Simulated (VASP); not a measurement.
# LiAgH2 (alpha-NaFeO2 type (invented)) (R-3m) in VASP: notebook

The runs below take LiAgH2 (alpha-NaFeO2 type (invented)) through single point, relaxation of cell and atoms, with LDA.

Everything below comes from runs of VASP 6.6.1. Logs are shortened: lines on timing, memory, paths and dates and some standing lists are left out, and cuts for length are marked.

## Step 1: The cell of the first run

Symmetry: R-3m, No. 166, trigonal system. Conventional cell: a = 2.919 Å, b = 2.919 Å, c = 14.203 Å, α = 90.00°, β = 90.00°, γ = 120.00°. Li (site symmetry -3m) has 6 H at 2.03 Å within 2.7 Å. Within 3.0 Å of Ag (site symmetry -3m) lie 6 H at 2.09 Å and 6 Li at 2.91 Å and 6 Ag at 2.92 Å. H (site symmetry 3m) has 3 Li at 2.03 Å and 3 Ag at 2.09 Å within 2.7 Å.

## Step 2: Single point, LDA

Input file INCAR:

```
SYSTEM = LiAgH2
  PREC = Accurate
  ENCUT = 520
  EDIFF = 1E-6
  ISMEAR = 0
  SIGMA = 0.1
  LREAL = .False.
  LASPH = .True.
  NELM = 60
  ALGO = Normal
  ISIF = 2
  LWAVE = .False.
  LCHARG = .False.
  GGA = CA
  NBANDS = 16
```

Input file KPOINTS:

```
regular mesh
0
Gamma
  9 9 9
  0 0 0
```

Input file POSCAR:

```
LiAgH2
1.0
    1.4597273624      0.8427741307      4.7344525473
   -1.4597273624      0.8427741307      4.7344525473
    0.0000000000     -1.6855478262      4.7344526248
Li Ag H
1 1 2
Direct
    1.0000000000      0.0000000000      0.0000000000
    0.5000000000      0.5000000000      0.5000000000
    0.2532769575      0.2532769575      0.2532769575
    0.7467230425      0.7467230425      0.7467230425
```

Potentials or basis: VASP PAW LDA potentials, release 64 (Li_sv, Ag, H).

The run is started by

```console
$ cat potpaw_LDA.64/Li_sv/POTCAR potpaw_LDA.64/Ag/POTCAR potpaw_LDA.64/H/POTCAR > POTCAR
$ mpirun -np 1 vasp_std > vasp.out
```

OUTCAR:

```text
SYSTEM = LiAgH2
   PREC = Accurate
   ENCUT = 520
   EDIFF = 1E-6
   ISMEAR = 0
   LREAL = .False.
   LASPH = .True.
   NELM = 60
   ISIF = 2
   GGA = CA

 ion  position               nearest neighbor table
   1  0.000  0.000  0.000-   2 2.91   2 2.91   2 2.91   2 2.91   2 2.91   2 2.91
   2  0.500  0.500  0.500-   3 2.09   3 2.09   4 2.09   4 2.09   3 2.09   4 2.09   1 2.91   1 2.91
                             1 2.91   1 2.91   1 2.91   1 2.91
   3  0.253  0.253  0.253-   2 2.09   2 2.09   2 2.09
   4  0.747  0.747  0.747-   2 2.09   2 2.09   2 2.09

  LATTYP: Found a trigonal (rhomboedric) cell.
 ALAT       =     5.0255460530
 COS(alpha) =     0.8312642993

  Lattice vectors:

 A1 = (   1.4597273624,   0.8427741307,   4.7344525473)
 A2 = (  -1.4597273624,   0.8427741307,   4.7344525473)
 A3 = (   0.0000000000,  -1.6855478262,   4.7344526248)

Analysis of symmetry for initial positions (statically):
=====================================================================
 Subroutine PRICEL returns:
 Original cell was already a primitive cell.

 Routine SETGRP: Setting up the symmetry group for a
 trigonal (rhombohedral) supercell.

 Subroutine GETGRP returns: Found 12 space group operations
 (whereof 12 operations were pure point group operations)
 out of a pool of 12 trial point group operations.

The static configuration has the point symmetry D_3d.

Analysis of symmetry for dynamics (positions and initial velocities):
=====================================================================
 Subroutine PRICEL returns:
 Original cell was already a primitive cell.

 Routine SETGRP: Setting up the symmetry group for a
 trigonal (rhombohedral) supercell.

 Subroutine GETGRP returns: Found 12 space group operations
 (whereof 12 operations were pure point group operations)
 out of a pool of 12 trial point group operations.

The dynamic configuration has the point symmetry D_3d.

 Subroutine INISYM returns: Found 12 space group operations
 (whereof 12 operations are pure point group operations),
 and found     1 'primitive' translations

----------------------------------------------------------------------------------------

                                     Primitive cell

  volume of cell :      34.9465

  direct lattice vectors                    reciprocal lattice vectors
     1.459727362  0.842774131  4.734452547     0.342529717  0.197759626  0.070405881
    -1.459727362  0.842774131  4.734452547    -0.342529717  0.197759626  0.070405881
     0.000000000 -1.685547826  4.734452625     0.000000000 -0.395519246  0.070405899

  length of vectors
     5.025546053  5.025546053  5.025546053     0.401736810  0.401736810  0.401736810

  position of ions in fractional coordinates (direct lattice)
     0.000000000  0.000000000  0.000000000
     0.500000000  0.500000000  0.500000000
     0.253276957  0.253276957  0.253276957
     0.746723043  0.746723043  0.746723043

  ion indices of the primitive-cell ions
   primitive index   ion index
                 1           1
                 2           2
                 3           3
                 4           4

----------------------------------------------------------------------------------------

 KPOINTS: regular mesh

Automatic generation of k-mesh.
 Grid dimensions read from file:
 generate k-points for:    9    9    9

 Generating k-lattice:

  Cartesian coordinates                     Fractional coordinates (reciprocal lattice)
     0.038058857  0.021973292  0.007822876     0.111111111  0.000000000  0.000000000
    -0.038058857  0.021973292  0.007822876     0.000000000  0.111111111  0.000000000
     0.000000000 -0.043946583  0.007822878     0.000000000  0.000000000  0.111111111

  Length of vectors
     0.044637423  0.044637423  0.044637423

  Shift w.r.t. Gamma in fractional coordinates (k-lattice)
     0.000000000  0.000000000  0.000000000

 Subroutine IBZKPT returns following result:
 ===========================================

 Found     85 irreducible k-points:

 Following reciprocal coordinates:
            Coordinates               Weight
  0.000000  0.000000  0.000000      1.000000
  0.111111 -0.000000 -0.000000      6.000000
  0.222222 -0.000000  0.000000      6.000000
  0.333333 -0.000000  0.000000      6.000000
  0.444444 -0.000000  0.000000      6.000000
  0.111111  0.111111 -0.000000      6.000000
[... 16 lines left out ...]
 -0.333333  0.333333  0.000000      6.000000
  0.444444  0.444444  0.000000      6.000000
 [... further k-points ...]
   k-points           NKPTS =     85   k-points in BZ     NKDIM =     85   number of bands    NBANDS=     16
   number of dos      NEDOS =    301   number of ions     NIONS =      4
   total plane-waves  NPLWV =  64000
   dimension x,y,z NGX =    40 NGY =   40 NGZ =   40
   dimension x,y,z NGXF=    80 NGYF=   80 NGZF=   80
   ions per type =               1   1   2
   NGX,Y,Z   is equivalent  to a cutoff of  13.23, 13.23, 13.23 a.u.
   NGXF,Y,Z  is equivalent  to a cutoff of  26.46, 26.46, 26.46 a.u.
 SYSTEM =  LiAgH2
   PREC   = accura    normal or accurate (medium, high low for compatibility)
   ISTART =      0    job   : 0-new  1-cont  2-samecut
   ICHARG =      2    charge: 1-file 2-atom 10-const
   ISPIN  =      1    spin polarized calculation?
   LNONCOLLINEAR =      F non collinear calculations
   LSORBIT =      F    spin-orbit coupling
   LASPH  =      T    aspherical Exc in radial PAW
   ENCUT  =  520.0 eV  38.22 Ry    6.18 a.u.   9.34  9.34  9.34*2*pi/ulx,y,z
   NELM   =     60;   NELMIN=  2; NELMDL= -5     # of ELM steps
   EDIFF  = 0.1E-05   stopping-criterion for ELM
   LREAL  =      F    real-space projection
   EDIFFG = 0.1E-04   stopping-criterion for IOM
   NSW    =      0    number of steps for IOM
   IBRION =     -1    ionic relax: 0-MD 1-quasi-New 2-CG
   NFREE  =      0    steps in history (QN), initial steepest desc. (CG)
   ISIF   =      2    stress and relaxation
   ISYM   =      2    0-nonsym 1-usesym 2-fastsym
   POTIM  = 0.5000    time-step for ionic-motion
   TEBEG  =    0.0;   TEEND  =   0.0 temperature during run
   PSTRESS=    0.0 pullay stress
   NELECT =      16.0000    total number of electrons
   NUPDOWN=      -1.0000    fix difference up-down
   EMIN   =  10.00;   EMAX   =-10.00  energy-range for DOS
   EFERMI =   0.00;   METHOD = LEGACY
   ISMEAR =     0;   SIGMA  =   0.10  broadening in eV -4-tet -1-fermi 0-gaus
   EFERMI_NEDOS =   21; number of points for ismear=-14 and -15
   IALGO  =     38    algorithm
   IMIX   =      4    mixing-type and parameters
     AMIX     =   0.40;   BMIX     =  1.00
     AMIX_MAG =   1.60;   BMIX_MAG =  1.00
  volume/ion in A,a.u.               =       8.74        58.96
  Fermi-wavevector in a.u.,A,eV,Ry     =   1.261770  2.384400 21.661339  1.592064
  Thomas-Fermi vector in A             =   2.395212
   LORBIT       =      0    0 simple, 1 ext, 2 COOP (PROOUT), +10 PAW based schemes
   GGA     = CA    functional components
   LHFCALC =     F    Hartree Fock is set to
   AEXX    =    0.0000 exact exchange contribution
   IVDW    =     0    specifies the selected vdW correction
   LEPSILON=     F    determine dielectric tensor
   LRPA    =     F    only Hartree local field effects (RPA)
 non-spin polarized calculation
 Gauss-broadening in eV      SIGMA  =   0.10
  energy-cutoff  :      520.00
  volume of cell :       34.95
 maximum number of plane-waves:       966
 NGX is ok and might be reduce to    40
   NGX = 19   NGY = 19   NGZ = 19

 number of electron      15.9999999 magnetization

 Free energy of the ion-electron system (eV)
  ---------------------------------------------------
  ext. energy  EPLUGINS =         0.00000000
  ---------------------------------------------------
  free energy    TOTEN  =       -13.15985135 eV

  energy without entropy =      -13.15983949  energy(sigma->0) =      -13.15984542

 E-fermi :   6.0094     XC(G=0): -10.9335

 val. band max:        5.7999590157   @ k =  -0.4444   0.4444   0.0000
 cond. band min:       6.2190563497   @ k =  -0.3333  -0.3333   0.1111
 fundamental gap:      0.4190973340
 Fermi energy:         6.0093622415

 k-point     1 :       0.0000    0.0000    0.0000
  band No.  band energies     occupation
      1     -39.5504      2.00000
      2      -3.9673      2.00000
      3      -0.5890      2.00000
      4       0.2295      2.00000
      5       0.2295      2.00000
      6       0.3949      2.00000
[... 8 lines left out ...]
     15      22.6978      0.00000
     16      22.6978      0.00000

 k-point     2 :       0.1111   -0.0000   -0.0000
  band No.  band energies     occupation
      1     -39.5475      2.00000
      2      -3.6802      2.00000
      3      -0.4767      2.00000
      4      -0.3019      2.00000
      5       0.2662      2.00000
      6       0.4001      2.00000
[... 8 lines left out ...]
     15      21.4807      0.00000
     16      22.5538      0.00000

 k-point     3 :       0.2222   -0.0000    0.0000
  band No.  band energies     occupation
      1     -39.5398      2.00000
      2      -2.9149      2.00000
      3      -0.9039      2.00000
      4      -0.3119      2.00000
      5       0.1942      2.00000
      6       0.8561      2.00000
[... 8 lines left out ...]
     15      19.3224      0.00000
     16      22.4847      0.00000

 k-point     4 :       0.3333   -0.0000    0.0000
  band No.  band energies     occupation
      1     -39.5312      2.00000
      2      -2.2648      2.00000
      3      -0.8765      2.00000
      4      -0.3811      2.00000
      5       0.5783      2.00000
      6       0.9424      2.00000
[... 8 lines left out ...]
     15      17.4520      0.00000
     16      20.2430      0.00000
[... 324 lines left out ...]
 k-point    22 :      -0.4444    0.3333    0.0000
  band No.  band energies     occupation
      1     -39.5231      2.00000
      2      -1.5414      2.00000
      3      -0.7543      2.00000
      4      -0.2478      2.00000
      5       0.5606      2.00000
      6       0.7981      2.00000
[... 8 lines left out ...]
     15      18.9831      0.00000
     16      19.9877      0.00000

 k-point    23 :      -0.3333    0.3333    0.0000
  band No.  band energies     occupation
      1     -39.5216      2.00000
      2      -1.1560      2.00000
      3      -1.1465      2.00000
      4       0.1512      2.00000
      5       0.1733      2.00000
      6       0.7980      2.00000
[... 8 lines left out ...]
     15      18.1125      0.00000
     16      20.7019      0.00000

 k-point    24 :       0.4444    0.4444    0.0000
  band No.  band energies     occupation
      1     -39.5255      2.00000
      2      -2.0023      2.00000
      3      -0.8178      2.00000
      4       0.1186      2.00000
      5       0.8660      2.00000
      6       0.8967      2.00000
[... 8 lines left out ...]
     15      19.0212      0.00000
     16      20.4858      0.00000

 [... further k-points ...]
[... 5 lines left out ...]
  --------------------------------------------------------------------------------------
  -------------------------------------------------------------------------------------
  Total       -0.0084046     -0.0084046      0.0072137      0.0000000      0.0000000      0.0000000
  in kB       -0.3853231     -0.3853231      0.3307235      0.0000000      0.0000000      0.0000000
  external PRESSURE =      -0.1466409 kB  Pullay stress =       0.0000000 kB

 VOLUME and BASIS-vectors are now :
 -----------------------------------------------------------------------------
  energy-cutoff  :      520.00
  volume of cell :       34.95
      direct lattice vectors                 reciprocal lattice vectors
     1.459727362  0.842774131  4.734452547     0.342529717  0.197759626  0.070405881
    -1.459727362  0.842774131  4.734452547    -0.342529717  0.197759626  0.070405881
     0.000000000 -1.685547826  4.734452625     0.000000000 -0.395519246  0.070405899

 POSITION                                       TOTAL-FORCE (eV/Angst)
 -----------------------------------------------------------------------------------
      0.00000      0.00000      0.00000        -0.000000     -0.000000      0.000000
      0.00000      0.00000      7.10168         0.000000      0.000000      0.000000
      0.00000      0.00000      3.59738        -0.000000      0.000000      0.014904
      0.00000      0.00000     10.60597        -0.000000     -0.000000     -0.014904
 -----------------------------------------------------------------------------------
    total drift:                               -0.000000      0.000000      0.000000

  FREE ENERGIE OF THE ION-ELECTRON SYSTEM (eV)
  ---------------------------------------------------
  free  energy   TOTEN  =       -13.1598513479 eV

  energy  without entropy=      -13.1598394884  energy(sigma->0) =      -13.15984542
```

Run time: 2.3 min. Hardware: 1 thread of AMD EPYC 7R43 (Zen 3), shared host; peak memory 0.18 GiB.

What came out:

```yaml
Free_energy: -13.1599 eV
Largest_force: 0.015 eV/Å
Band_gap_on_the_k_mesh: 0.42 eV (least direct gap 0.49 eV)
```

Forces in eV/Å, atoms in the order of the input:
```
Li   0.000  0.000  0.000
Ag   0.000  0.000  0.000
H    0.000  0.000  0.015
H    0.000  0.000 -0.015
```

Caveat: the cutoff is under 1.25 times the usual one of these potentials, so pressure, stress and relaxed cells hold a basis-set (Pulay) error; an odd mesh through Γ misses points on the zone boundary, where band edges can lie.

## Step 3: Relaxation of cell and atoms, LDA

This run uses another cell than the first one, of 13.06 Å³/atom.

Input file INCAR:

```
SYSTEM = LiAgH2
  PREC = Accurate
  ENCUT = 600
  EDIFF = 1E-6
  ISMEAR = 0
  SIGMA = 0.1
  LREAL = .False.
  LASPH = .True.
  NELM = 80
  ALGO = Normal
  ISIF = 3
  LWAVE = .False.
  LCHARG = .False.
  IBRION = 2
  NSW = 100
  EDIFFG = -0.05
```

KPOINTS is that of step 2.

Input file POSCAR:

```
LiAgH2
1.0
    1.6652360000      0.9614250000      5.4386400000
   -1.6652360000      0.9614250000      5.4386400000
    0.0000000000     -1.9228490000      5.4386400000
Li Ag H
1 1 2
Direct
    1.0000000000      0.0000000000      0.0000000000
    0.5000000000      0.5000000000      0.5000000000
    0.2500000000      0.2500000000      0.2500000000
    0.7500000000      0.7500000000      0.7500000000
```

Potentials or basis: VASP PAW LDA potentials, release 64 (Li_sv, Ag, H).

The run is started by

```console
$ cat potpaw_LDA.64/Li_sv/POTCAR potpaw_LDA.64/Ag/POTCAR potpaw_LDA.64/H/POTCAR > POTCAR
$ mpirun -np 1 vasp_std > vasp.out
```

It took 25 min on 1 thread of AMD EPYC 7R43 (Zen 3), shared host; peak memory 0.31 GiB.

Results (log left out):

```
Free energy                           : -13.1681 eV
Relaxed volume                        : 8.78 Å³/atom
Relaxed cell                          : a = 5.009 Å, b = 5.009 Å, c = 5.009 Å, α = 34.04°, β = 34.04°, γ = 34.04°
Space group after relaxing (to 0.1 Å) : R-3m (No. 166)
Energy gained by relaxing             : 248.9 meV/atom
Ionic steps                           : 10
Pressure after relaxing               : -0.3 GPa
Largest force after relaxing          : 0.017 eV/Å
Band gap on the k mesh                : 0.43 eV (least direct gap 0.49 eV)
```

Forces in eV/Å, atoms in the order of the input:
```
Li   0.000  0.000  0.000
Ag   0.000  0.000  0.000
H    0.000  0.000  0.017
H    0.000  0.000 -0.017
```

Stress tensor (GPa, compression positive):
```
-0.56  0.00  0.00
 0.00 -0.56  0.00
 0.00  0.00  0.36
```

The path:
```tsv
step	energy change (eV)	largest force (eV/Å)	pressure (GPa)	volume (Å³)
1	0.0000	0.3362	-13.26	52.24
2	-0.6094	0.1883	-10.95	44.49
3	-0.9506	0.1143	-3.85	37.71
4	-0.9698	0.3004	1.35	35.20
5	-0.9731	0.2412	-0.35	35.93
6	-0.9728	0.2639	0.29	35.64
7	-0.9812	0.2176	0.29	35.46
8	-0.9936	0.0781	0.42	34.92
9	-0.9937	0.0583	0.49	34.85
10	-0.9957	0.0173	-0.26	35.10
```

Final structure:
```xyz
4
Lattice="1.4662 0.8465 4.7141 -1.4662 0.8465 4.7141 0.0000 -1.6930 4.7141" Properties=species:S:1:pos:R:3 pbc="T T T"
Li    0.0000   -1.6930    4.7141
Ag    0.0000    0.0000    7.0712
H     0.0000    0.0000    3.5769
H     0.0000    0.0000   10.5655
```

Levels at points of the mesh, in eV from the valence-band top:
```tsv
k point	band 5	band 6	band 7	band 8	band 9	band 10	band 11	band 12
(0.00, 0.00, 0.00)	-5.55	-5.33	-4.59	-4.59	2.15	9.26	11.59	12.97
```

Caveat: the cutoff is under 1.25 times the usual one of these potentials, so pressure, stress and relaxed cells hold a basis-set (Pulay) error; the volume moved by over 15 % at a fixed basis, so the end points are rough; an odd mesh through Γ misses points on the zone boundary, where band edges can lie.
